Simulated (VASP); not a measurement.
Computed with PBE GGA, VASP's PBE PAW potentials (set 64) (plane waves; VASP 6.6.1).

A VASP calculation is set up with these files.

### POSCAR
```
ZnS(110) slab
1.0
  6.6659738389   0.0000000000   0.0000000000
  0.0000000000   6.3042747432   0.0000000000
  0.0000000000   0.0000000000  24.7338154881
Zn S
10 10
Cartesian
  0.7628438012   0.1961509957   8.9547316217
  5.9031300377   3.3482883673   8.9547316217
  4.4591200242   6.2316391175  10.3795875316
  2.2068538147   3.0795017459  10.3795875316
  1.1103733840   6.2472061926  12.3669077440
  5.5556004549   3.0950688210  12.3669077440
  4.4591200242   6.2316391175  14.3542279565
  2.2068538147   3.0795017459  14.3542279565
  0.7628438012   0.1961509957  15.7790838664
  5.9031300377   3.3482883673  15.7790838664
  1.1936913717   2.3486502849   8.4086878024
  5.4722824672   5.5007876565   8.4086878024
  4.4486760110   2.3085336132  10.4382685113
  2.2172978279   5.4606709848  10.4382685113
  1.1300975573   2.3161851574  12.3669077440
  5.5358762816   5.4683225290  12.3669077440
  4.4486760110   2.3085336132  14.2955469768
  2.2172978279   5.4606709848  14.2955469768
  1.1936913717   2.3486502849  16.3251276857
  5.4722824672   5.5007876565  16.3251276857
```

KPOINTS:
```
Automatic mesh
0
Gamma
3 3 1
0 0 0
```

### INCAR
```
! general
SYSTEM  = ZnS(110) slab
PREC    = Normal
ENCUT   = 400   ! plane-wave cut-off (eV)
LREAL   = Auto   ! projection in real space or not
LASPH   = .TRUE.

! electronic loop
EDIFF   = 1E-6   ! SCF stop (eV)
NELM    = 100
NELMIN  = 4
ALGO    = Normal   ! blocked Davidson
LMAXMIX = 4

! smearing
ISMEAR  = 0   ! Gaussian
SIGMA   = 0.05

! functional
GGA     = PE   ! PBE

! output
LWAVE   = .FALSE.
LCHARG  = .FALSE.
LORBIT  = 11
LVHAR   = .TRUE.

! other
LDIPOL  = .TRUE.
IDIPOL  = 3
DIPOL   = 0.5 0.5 0.5
```

POTCAR, in this order: Zn S (PBE.64 set). Program: vasp_std. Read from the step before: WAVECAR.

**Question.** What does the run give for the energy per atom (σ→0), band gap (on the k-mesh)?

**Answer.** 
- energy per atom (σ→0) = -3.326 eV/atom
- band gap (on the k-mesh) = 2.55 eV

OSZICAR:
```
       N       E                     dE             d eps       ncg     rms          rms(c)
DAV:   1    -0.665195081590E+02   -0.66520E+02   -0.69863E-05  1352   0.151E-01    0.149E-02
DAV:   2    -0.665195000623E+02    0.80967E-05   -0.38538E-05  1256   0.931E-02    0.849E-03
DAV:   3    -0.665194976349E+02    0.24273E-05   -0.87934E-06   928   0.162E-02    0.720E-03
DAV:   4    -0.665194970565E+02    0.57848E-06   -0.52749E-06   948   0.108E-02
   1 F= -.66519497E+02 E0= -.66519497E+02  d E =-.379030E-12
```

The cell is a thin slab with vacuum, built from ZnS (wurtzite, the high-temperature form): (110) face.
